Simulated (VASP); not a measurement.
Method: rev-vdW-DF2, VASP's PBE PAW potentials (set 64) (plane waves; VASP).

VASP ran on this input.

### POSCAR
```
Ag2O
1.0
  4.7095296126   0.0000000000   0.0000000000
  0.0000000000   4.7095296126   0.0000000000
  0.0000000000   0.0000000000   4.7095296126
Ag O
4 2
Cartesian
  3.5321472094   1.1773824031   3.5321472094
  1.1773824031   3.5321472094   3.5321472094
  3.5321472094   3.5321472094   1.1773824031
  1.1773824031   1.1773824031   1.1773824031
  0.0000000000   0.0000000000   0.0000000000
  2.3547648063   2.3547648063   2.3547648063
```

INCAR:
```
AGGAC=0.0
EDIFF=1E-7
PARAM2=0.7114
LCHARG=F
LWAVE=F
ENCUT=520   # plane-wave cut-off (eV)
GGA=MK
PREC=Accurate
ZAB_VDW=-1.8867
PARAM1=0.1234568
SIGMA=0.1   # width (eV)
LREAL=F   # projection in real space or not
ALGO=Normal   # blocked Davidson
ISMEAR=1   # Methfessel-Paxton
SYSTEM=Ag2O
LMAXMIX=4   # l cut-off of mixed one-centre charges
NELM=100
LUSE_VDW=T
ISIF=2   # forces and stress, cell fixed
LASPH=T
```

File KPOINTS:
```
Regular mesh
0
G
7 7 7
```

POTCAR, in this order: Ag O (PBE.64 set). Program: vasp_std.

The resulting files:

### OUTCAR
```
 ion  position               nearest neighbor table
   1  0.750  0.250  0.750-   5 2.04   6 2.04   4 3.33   2 3.33   3 3.33   3 3.33   4 3.33   2 3.33
                             3 3.33   3 3.33   2 3.33   4 3.33   4 3.33   2 3.33
   2  0.250  0.750  0.750-   5 2.04   6 2.04   4 3.33   1 3.33   3 3.33   3 3.33   4 3.33   1 3.33
                             4 3.33   4 3.33   1 3.33   3 3.33   3 3.33   1 3.33
   3  0.750  0.750  0.250-   5 2.04   6 2.04   4 3.33   1 3.33   2 3.33   1 3.33   2 3.33   1 3.33
                             4 3.33   1 3.33   2 3.33   4 3.33   2 3.33   4 3.33
   4  0.250  0.250  0.250-   5 2.04   6 2.04   3 3.33   1 3.33   2 3.33   1 3.33   2 3.33   2 3.33
                             3 3.33   2 3.33   1 3.33   3 3.33   1 3.33   3 3.33
   5  0.000  0.000  0.000-   1 2.04   2 2.04   3 2.04   4 2.04
   6  0.500  0.500  0.500-   1 2.04   2 2.04   3 2.04   4 2.04
  LATTYP: Found a simple cubic cell.
 ALAT       =     4.7095296126
 Subroutine PRICEL returns:
 Original cell was already a primitive cell.
 Subroutine GETGRP returns: Found 48 space group operations
The static configuration has the point symmetry T_d .
 The point group associated with its full space group is O_h .
The dynamic configuration has the point symmetry T_d .
 Subroutine INISYM returns: Found 48 space group operations
 Subroutine IBZKPT returns following result:
 Found     20 irreducible k-points:

 Following reciprocal coordinates:
            Coordinates               Weight
...
```

File OSZICAR:
```
       N       E                     dE             d eps       ncg     rms          rms(c)
DAV:   1     0.404901459938E+03    0.40490E+03   -0.28997E+04  1320   0.164E+03
DAV:   2     0.120683084606E+02   -0.39283E+03   -0.38107E+03  1426   0.366E+02
DAV:   3    -0.118074123266E+02   -0.23876E+02   -0.23541E+02  1556   0.869E+01
DAV:   4    -0.121474063651E+02   -0.33999E+00   -0.33917E+00  1381   0.111E+01
DAV:   5    -0.121506238005E+02   -0.32174E-02   -0.32152E-02  1561   0.107E+00    0.220E+01
DAV:   6    -0.824648464938E+01    0.39041E+01   -0.25523E+01  1629   0.379E+01    0.127E+01
DAV:   7    -0.796690471067E+01    0.27958E+00   -0.23748E+00  1443   0.128E+01    0.922E+00
DAV:   8    -0.807613630768E+01   -0.10923E+00   -0.15687E+00  1449   0.677E+00    0.415E+00
DAV:   9    -0.794551786463E+01    0.13062E+00   -0.39557E-01  1707   0.398E+00    0.988E-01
DAV:  10    -0.794388096293E+01    0.16369E-02   -0.42514E-02  1351   0.117E+00    0.207E-01
DAV:  11    -0.794394903496E+01   -0.68072E-04   -0.72847E-04  1595   0.159E-01    0.156E-01
DAV:  12    -0.794397535244E+01   -0.26317E-04   -0.13684E-04  1429   0.972E-02    0.556E-02
DAV:  13    -0.794393955191E+01    0.35801E-04   -0.15106E-04  1928   0.950E-02    0.123E-02
DAV:  14    -0.794394103224E+01   -0.14803E-05   -0.15688E-05  1355   0.257E-02    0.116E-02
DAV:  15    -0.794394056286E+01    0.46938E-06   -0.22806E-06  1389   0.901E-03    0.144E-03
DAV:  16    -0.794394050014E+01    0.62719E-07   -0.97397E-08   745   0.294E-03
   1 F= -.79439405E+01 E0= -.79440964E+01  d E =0.467719E-03
```

### OUTCAR
```
------------------------ aborting loop because EDIFF is reached ----------------------------------------
  FORCE on cell =-STRESS in cart. coord.  units (eV):
  Direction    XX          YY          ZZ          XY          YZ          ZX
  --------------------------------------------------------------------------------------
  Total        1.7001885      1.7001885      1.7001885      0.0000000     -0.0000000     -0.0000000
  in kB       26.0780475     26.0780475     26.0780475      0.0000000     -0.0000000     -0.0000000
  external PRESSURE =      26.0780475 kB  Pullay stress =       0.0000000 kB
  volume of cell :      104.46
      direct lattice vectors                 reciprocal lattice vectors
     4.709529613  0.000000000  0.000000000     0.212335431  0.000000000  0.000000000
     0.000000000  4.709529613  0.000000000     0.000000000  0.212335431  0.000000000
     0.000000000  0.000000000  4.709529613     0.000000000  0.000000000  0.212335431
  FREE ENERGIE OF THE ION-ELECTRON SYSTEM (eV)
  ---------------------------------------------------
  free  energy   TOTEN  =        -7.9439405001 eV

  energy  without entropy=       -7.9444082192  energy(sigma->0) =       -7.94409641
```
(Selected blocks of OUTCAR.)

File OUTCAR:
```
 val. band max:        4.5914836631   @ k =   0.0000   0.0000   0.0000

 cond. band min:       4.6687827920   @ k =   0.0000   0.0000   0.0000


 Fermi energy:         4.6241229601

 k-point     1 :       0.0000    0.0000    0.0000
  band No.  band energies     occupation
      1     -14.2574      2.00000
      2     -13.5456      2.00000
      3      -2.3381      2.00000
      4      -2.3381      2.00000
      5      -2.3381      2.00000
      6      -0.1176      2.00000
      7       0.2615      2.00000
      8       0.2615      2.00000
      9       0.4702      2.00000
     10       0.4702      2.00000
     11       0.4702      2.00000
     12       0.8429      2.00000
     13       0.8429      2.00000
     14       0.8429      2.00000
     15       1.3937      2.00000
     16       1.3937      2.00000
     17       1.5674      2.00000
     18       1.5674      2.00000
     19       1.5674      2.00000
     20       1.7691      2.00000
     21       1.7691      2.00000
     22       1.7691      2.00000
     23       1.9495      2.00000
     24       1.9495      2.00000
     25       1.9495      2.00000
     26       4.5915      1.52116
     27       4.5915      1.52116
     28       4.5915      1.52116
     29       4.6688      0.32125
     30       6.5886     -0.00000
     31       6.5886     -0.00000
     32      11.8762      0.00000
     33      11.8762      0.00000

 k-point     2 :       0.1429    0.0000    0.0000
  band No.  band energies     occupation
      1     -14.2242      2.00000
      2     -13.5834      2.00000
      3      -2.2684      2.00000
      4      -2.2684      2.00000
      5      -2.2403      2.00000
      6      -0.0312      2.00000
      7       0.1073      2.00000
      8       0.1427      2.00000
      9       0.1427      2.00000
     10       0.3151      2.00000
     11       0.4970      2.00000
     12       0.7719      2.00000
     13       0.9162      2.00000
     14       0.9162      2.00000
     15       1.4124      2.00000
...
```

The compound is Ag2O in the cuprite structure. This cell is one point of a volume scan, at 0.97 of the reference volume.
